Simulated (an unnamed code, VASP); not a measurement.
**As in two plane-wave programs**

Aim: how closely do two programs agree when they are given the same cell, functional and k mesh? Of the first pair: The structure shown is the start of the unnamed-code relaxation below; VASP solves that cell, so the two are compared at the walk's first step.

Calculated with the unnamed code; plane waves, with VASP 6.6.1 beside it; PBE.

**1. The structure**

The cell holds 2 atoms: 2 As. Its edges and angles: a = 3.787 Å, b = 3.652 Å, c = 26.580 Å, α = 90.0°, β = 90.0°, γ = 121.2°. Vacuum lies along c.

As a file:

```cif
data_structure
_symmetry_space_group_name_H-M 'P 1'
_symmetry_Int_Tables_number 1
_cell_length_a 3.7866
_cell_length_b 3.6522
_cell_length_c 26.5800
_cell_angle_alpha 90.000
_cell_angle_beta 90.000
_cell_angle_gamma 121.225
_cell_volume 314.33
loop_
_atom_site_label
_atom_site_type_symbol
_atom_site_fract_x
_atom_site_fract_y
_atom_site_fract_z
_atom_site_occupancy
As1 As 0.33210 0.66419 0.40202 1
As2 As 0.66790 0.33581 0.35042 1
```

**2. The unnamed code: relaxation, PBE**

The unnamed code runs on its PAW soft_1 files.

The two programs are compared at the cell with which this relaxation starts, whose forces are those of its first step.

File input.yaml:

```yaml
crystal:
  lattice:
    - [3.786550677, 0.0, 0.0]
    - [-1.8932753385, 3.1230943609, 0.0]
    - [0.0, 0.0, 26.58]
  atoms:
    - { symbol: As, position: [0.3320973506, 0.6641947013, 0.4020222141] }
    - { symbol: As, position: [0.6679026494, 0.3358052987, 0.3504232336] }
  periodic: [true, true, false]
kpoints:
  mp_grid: { grid: [9, 9, 1] }
hamiltonian:
  xc: pbe
  pseudopotentials: { kind: paw, paw: { folder: soft_1 } }
scf:
  occupations: { method: fixed }
output:
  forces: true
  stress: true
  eigenvalues: true
relax:
  adjacent_minimum: "off"
  f_tol: 0.001
  max_steps: 60
```

Run with:

```console
$ dft run input.yaml --threads 4 --pin off --max-ram 16384MiB --backend cpu --events-out ev --progress --plain --runs-dir out
```

Numbers of over 12 decimals in the logs are rounded to 6 here.

What it wrote:

```text
Warning: output.stress: scf.convergence.dr2_threshold = 1e-9 eV (the default of a walk held to its f_tol) is looser than the 2e-10 eV advised for a printed stress (1e-10 eV for each atom of the cell: 2). What an SCF threshold leaves in a stress goes as its square root, and in the free energy as the threshold itself, and one threshold admits the most on a small cell: [figures from the program's tests cut] Every solve  [...]
Engine: dft, x86_64-unknown-linux-gnu
Pseudopotentials: kind: paw
Pseudopotential: As, paw, valence charge 15, recommended cutoff 420 eV (normal), soft_1/As.paw
Functional definition: PBE
  parameter kappa = 0.804
  parameter beta = 0.066725
  exchange = pbe_x(kappa = kappa, mu = beta*pi^2/3)
  correlation = pbe_c(beta = beta)
Crystal: 2 atoms, lattice volume = 314.329 Å³
Basis set: ecut = 420 eV, 6121 PW (Γ), exchange–correlation on 54×50×360 points (8 copies of the dense FFT grid, shifted against one another)
Bands: 19, of which v1, the nominal top of the filled ones, is band 15 counted from 1 (14 counted from 0)
Symmetry: 4 space group operations
Space group: C2/m (ITA 12), of the structure as read, at distance tolerance 6.8e-5 Å
k-points: 25 of 81
Non-local potential: As, projectors of the file, l = 0: 2, l = 1: 2, l = 2: 3, l = 3: 1
PAW form: soft (Blöchl's): semilocal exchange-correlation on the pseudo side does not see the compensation charge
PAW one-centre angular grid: As, 590 points (default); XC on 64 Gauss nodes
Initial density: superposition of atomic densities (neutral atoms: chi_scale 0, normalization atom)
Initial wavefunctions: pseudopotential atomic-orbital guess
Functional: x = pbe(κ = 0.804, μ = 0.219515), c = pbe(β = 0.066725)
iter 1 solved again at ethr=9.18e-4 eV; its pass at ethr=3.10e-3 eV (dr2=2.75e-1 eV) is discarded
SCF iter   1: F=—  HF=-9712.280419 eV  |F-HF|=—  |Δ(HF+E_count)|=         —  Δρ=1.06e-2  dr2=2.77e-1  ethr=9.18e-4  ⟨swp⟩=1.9  Hψ=2953  notcnv=0  defer=42
preconditioner: auto → none  [insulator: Δε(μ)=1.504 eV  Ē_g=9.377 eV  n_scr=14 (ndim 8)  ℏωp=6.6 eV  f_vac=0.788  ε∞_Penn≈1.5]
SCF iter   2: F=—  HF=-9712.242809 eV  |F-HF|=—  |Δ(HF+E_count)|=   3.76e-2  Δρ=4.99e-3  dr2=5.09e-2  ethr=9.18e-4  ⟨swp⟩=2.8  Hψ=632  notcnv=0  defer=49
SCF iter   3: F=—  HF=-9712.239419 eV  |F-HF|=—  |Δ(HF+E_count)|=   3.39e-3  Δρ=6.69e-4  dr2=1.11e-3  ethr=1.70e-4  ⟨swp⟩=3.2  Hψ=783  notcnv=0  defer=49
SCF iter   4: F=—  HF=-9712.239063 eV  |F-HF|=—  |Δ(HF+E_count)|=   3.55e-4  Δρ=2.05e-4  dr2=7.01e-5  ethr=3.71e-6  ⟨swp⟩=3.1  Hψ=1054  notcnv=0  defer=50
SCF iter   5: F=—  HF=-9712.239071 eV  |F-HF|=—  |Δ(HF+E_count)|=   7.84e-6  Δρ=4.75e-5  dr2=2.12e-6  ethr=2.34e-7  ⟨swp⟩=3.4  Hψ=844  notcnv=0  defer=50
SCF iter   6: F=—  HF=-9712.239072 eV  |F-HF|=—  |Δ(HF+E_count)|=   8.40e-7  Δρ=6.48e-6  dr2=1.80e-7  ethr=7.06e-9  ⟨swp⟩=2.8  Hψ=909  notcnv=0  defer=50
SCF iter   7: F=-9712.239072 eV  HF=-9712.239072 eV  |F-HF|=7.88e-10  |Δ(HF+E_count)|=   7.01e-8  Δρ=7.35e-7  dr2=1.01e-9  ethr=3.33e-10  ⟨swp⟩=16.1  Hψ=3607  notcnv=0
SCF 1 converged in 7 iterations: F = -9712.239072 eV  dr2 = 1.01e-9
  greatest PAW one-centre occupation: 0.999 electrons in one spin orbital (limit 2), on the As atom at site 1 (counted from 0), in its partial waves of l = 2
relax step   1: F+E_penalty+E_count = -9712.23907201 eV  Δ(F+E_penalty+E_count) = +0.000e0 eV  max|allowed force component| = 5.433e-2 eV/Å  Δτ_max = 0.0000 Å  (7 SCF iters, dr2 threshold 1.00e-7 eV, accepted)
[...]
relax step   2: F+E_penalty+E_count = -9712.23904752 eV  Δ(F+E_penalty+E_count) = +2.449e-5 eV  max|allowed force component| = 6.757e-2 eV/Å  Δτ_max = 0.0057 Å  (4 SCF iters, dr2 threshold 1.84e-7 eV, rejected (line search))
[...]
relax step   3: F+E_penalty+E_count = -9712.23924250 eV  Δ(F+E_penalty+E_count) = -1.705e-4 eV  max|allowed force component| = 4.594e-3 eV/Å  Δτ_max = 0.0028 Å  (4 SCF iters, dr2 threshold 1.00e-7 eV, accepted)
[...]
relax step   4: F+E_penalty+E_count = -9712.23924394 eV  Δ(F+E_penalty+E_count) = -1.445e-6 eV  max|allowed force component| = 3.074e-4 eV/Å  Δτ_max = 0.0003 Å  (3 SCF iters, dr2 threshold 1.32e-9 eV, accepted)
[...]
relax step   5: F+E_penalty+E_count = -9712.23924394 eV  Δ(F+E_penalty+E_count) = -3.729e-10 eV  max|allowed force component| = 3.207e-4 eV/Å  Δτ_max = 0.0000 Å  (2 SCF iters, accepted)
SCF converged after 2 iterations
Free energy (F): -9712.239244 eV
Harris-Foulkes:  -9712.239244 eV  (|F-HF|=1.40e-10)
Internal energy: -9712.239244 eV  (E = F + TS)
E sigma→0 (E₀):  -9712.239244 eV
Fermi energy:    -5.443257 eV
--- Per-component energies (eV) ---
  E_band       = -914.939726
  E_kinetic    = 191.141824
  E_local      = -43298.453829  (includes V_loc(G=0)·N_el)
  E_nonlocal   = -786.057084
  E_hartree    = 21673.919413
  E_xc         = -138.970989
  E_vxc        = -144.862232  (∫ρ·V_xc dr)
  E_paw        = -4026.740378  (= ΣΔE_a)
  E_vpaw       = -224.546892  (= ΣTr[D̂ρ^β])
  E_aug_tail   = -0.000010  (compensation charges beyond the density's cutoff)
  E_ewald      = 16672.921808
  E_smearing   = -0.000000  (= −TS)
  E_closure    = -0.000000  (closes the sum)
  Σ components = -9712.239244   (vs F -9712.239244, Δ=0.00e0)
--- Forces (eV/Å), atoms counted from 1 ---
  atom   1  As     0.00000000     0.00017308     0.00032066
  atom   2  As     0.00000000    -0.00017308    -0.00032066
  max |Σ_I F_I| component: 0.00e0 eV/Å
--- 2D stress c σ (N/m, compression-positive) ---
       -2.173664       0.000000       0.000000
        0.000000      -0.462642       0.000000
        0.000000       0.000000       0.000000
  P = ½ c Tr σ = -1.3182 N/m
--- Band table (eV; the first three rows and the last of 25) ---
  k-point 0: bands = [... 11 lower, -12.4439, -5.7925, -5.7471, -5.4433, -3.9553, -2.2716, -1.9171, -0.4929]
  k-point 1: bands = [... 11 lower, -12.4493, -6.7154, -6.1388, -5.6484, -3.3320, -1.9189, -1.9107, -0.2835]
  k-point 2: bands = [... 11 lower, -12.6151, -8.1338, -6.7900, -5.6161, -3.8527, -1.4057, -1.1801, 0.1953]
  k-point 24: bands = [... 11 lower, -13.6830, -8.5691, -8.3522, -6.1431, -2.3691, -2.1339, -0.5914, 1.4499]
--- Relaxed structure (5 steps of the walk, 4 accepted, 0 SCFs on fresh bases) ---
  F+E_penalty+E_count = -9712.23924394 eV   max|allowed force component| = 3.207e-4 eV/Å
  cell:  # Å, volume = 314.3286 Å³
    - [3.786550677, 0.0, 0.0]
    - [-1.8932753385, 3.1230943609, 0.0]
    - [0.0, 0.0, 26.58]
  atoms:
    - { symbol: As, position: [0.331811, 0.663623, 0.401932] }
    - { symbol: As, position: [0.668189, 0.336377, 0.350513] }
```

It took 7.2 s on 4 threads of Intel Xeon Platinum 8488C (Sapphire Rapids), shared host; peak memory 0.66 GiB.

The column dr2 measures how far the density is from self-consistency, as an energy; F and HF (Harris–Foulkes) agree once it is small.

**3. VASP: single point, PBE, start cell, pair 1**

The same cell, functional and mesh now go to VASP, with its own data sets.

Lines of VASP's logs that name or quote its potential files are left out.

File INCAR:

```
SYSTEM = As
PREC = Accurate
ENCUT = 400
EDIFF = 1E-06
NELM = 120
ISMEAR = 0
SIGMA = 0.01
LREAL = .FALSE.
ALGO = Normal
GGA = PE
NBANDS = 11
LORBIT = 11
LWAVE = .FALSE.
LCHARG = .FALSE.
ISIF = 2
LDIPOL = .TRUE.
IDIPOL = 3
DIPOL = 0.5 0.5 0.376
LVHAR = .TRUE.
LASPH = .TRUE.
GGA_COMPAT = .FALSE.
EFERMI = MIDGAP
NELMDL = -8
```

File POSCAR:

```
As
1.0
    3.7865506770      0.0000000000      0.0000000000
   -1.8932753385      3.1230943609      0.0000000000
    0.0000000000      0.0000000000     26.5800000000
As
2
Direct
    0.3320973433      0.6641948784      0.4020221971
    0.6679026567      0.3358055052      0.3504232506
```

File KPOINTS:

```
Automatic mesh
0
Gamma
9 9 1
0 0 0
```

The projector-augmented-wave data sets are As (PBE family, release 64).

Run with:

```console
$ mpirun -np 1 vasp_std
```

What it wrote:

```text
[banner, memory and clock lines left out]
running    1 mpi-ranks, on    1 nodes
 distrk:  each k-point on    1 cores,    1 groups
 distr:  one band on    1 cores,    1 groups

 POSCAR found type information on POSCAR As
 POSCAR found :  1 types and       2 ions
 LDA part: xc-table for (Slater+PW92), standard interpolation
 POSCAR, INCAR and KPOINTS ok, starting setup
 FFT: planning ... GRIDC
 FFT: planning ... GRID_SOFT
 FFT: planning ... GRID
 WAVECAR not read
 entering main loop
       N       E                     dE             d eps       ncg     rms          rms(c)
DAV:   1     0.575837493865E+02    0.57584E+02   -0.24227E+03   550   0.465E+02
DAV:   2    -0.334761980028E+01   -0.60931E+02   -0.55163E+02   882   0.871E+01
DAV:   3    -0.929993838353E+01   -0.59523E+01   -0.59420E+01   862   0.370E+01
DAV:   4    -0.934723917824E+01   -0.47301E-01   -0.47290E-01   719   0.397E+00
DAV:   5    -0.934758761029E+01   -0.34843E-03   -0.34843E-03   781   0.349E-01
DAV:   6    -0.934759093048E+01   -0.33202E-05   -0.33201E-05   760   0.252E-02
DAV:   7    -0.934759099873E+01   -0.68241E-07   -0.68261E-07   817   0.250E-03
DAV:   8    -0.934759099882E+01   -0.95724E-10   -0.11742E-09   667   0.121E-04    0.312E+00
DAV:   9    -0.931184278934E+01    0.35748E-01   -0.17992E-02   628   0.727E-01    0.187E+00
DAV:  10    -0.929179908692E+01    0.20044E-01   -0.39363E-02   656   0.107E+00    0.120E-01
DAV:  11    -0.929187909457E+01   -0.80008E-04   -0.19057E-03   747   0.238E-01    0.534E-02
DAV:  12    -0.929179778713E+01    0.81307E-04   -0.29522E-04   750   0.968E-02    0.186E-02
DAV:  13    -0.929178485975E+01    0.12927E-04   -0.23322E-05   771   0.244E-02    0.912E-03
DAV:  14    -0.929180518861E+01   -0.20329E-04   -0.31631E-05   656   0.216E-02    0.608E-03
DAV:  15    -0.929189249149E+01   -0.87303E-04   -0.31408E-05   647   0.188E-02    0.419E-03
DAV:  16    -0.929192562212E+01   -0.33131E-04   -0.34176E-06   770   0.618E-03    0.196E-03
DAV:  17    -0.929196278287E+01   -0.37161E-04   -0.16378E-06   767   0.543E-03    0.165E-03
DAV:  18    -0.929197258188E+01   -0.97990E-05   -0.16359E-07   730   0.158E-03    0.650E-04
DAV:  19    -0.929198130485E+01   -0.87230E-05   -0.47323E-07   755   0.167E-03    0.489E-04
DAV:  20    -0.929198719777E+01   -0.58929E-05   -0.16446E-07   704   0.109E-03    0.201E-04
DAV:  21    -0.929198902686E+01   -0.18291E-05   -0.31717E-08   565   0.475E-04    0.603E-05
DAV:  22    -0.929199011032E+01   -0.10835E-05   -0.21560E-08   568   0.333E-04    0.886E-05
DAV:  23    -0.929199037462E+01   -0.26430E-06   -0.42340E-09   485   0.146E-04
   1 F= -.92919904E+01 E0= -.92919904E+01  d E =0.000000E+00
```

(Continued in part 2 of 2.)

[Lines on the potential files, build, host, timing and source positions are cut from VASP's logs without a mark.]

[Logs are printed without paths, hosts, clocks, repeated set-up lines and the standing remarks that a program may print on its own settings, such as how far it seeks lower states.]

[Hosts, paths, dates, database ids (printed as entryN), source tags and the programs' standing remarks are cut or masked in the printed files.]

[VASP runs that did not converge can be left out without a line of their own.]
